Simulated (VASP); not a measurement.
The cell holds one TlCl (CsCl type) (110) slab, with vacuum along c, ions free to move until forces fall under 0.03 eV/Å, no reconstruction beyond this cell, dipole correction on. Ionisation potential and electron affinity count from the cell's own band edges, surface states included.

Given:

```xyz
8
Lattice="5.5064 0.0000 0.0000 0.0000 3.8936 0.0000 0.0000 0.0000 26.2224" Properties=species:S:1:pos:R:3 pbc="T T T"
Tl     1.3766     3.8936     9.0414
Tl     4.1298     0.0000    11.6493
Tl     1.3766     0.0000    14.5731
Tl     4.1298     0.0000    17.1811
Cl     4.1298     1.9468     9.0851
Cl     1.3766     1.9468    11.5939
Cl     4.1298     1.9468    14.6285
Cl     1.3766     1.9468    17.1373
```

The numbers are results of PBE GGA, VASP's PBE PAW potentials (set 64) (plane waves; VASP), not measurements. Run with 400 eV cut-off, 4×5×1 Γ-centred mesh, Gaussian smearing of 0.050 eV, potentials Tl_d Cl.

Slab and bulk use different k-meshes, so the surface energy is good to a few per cent at best.

Predict its surface energy, ionisation potential, electron affinity.

```
Quantity                  Result
--------------------  ----------
surface energy        0.11 J/m^2
ionisation potential     5.81 eV
electron affinity        3.08 eV
```

The cell is a thin slab with vacuum, built from TlCl (CsCl type): (110) face.
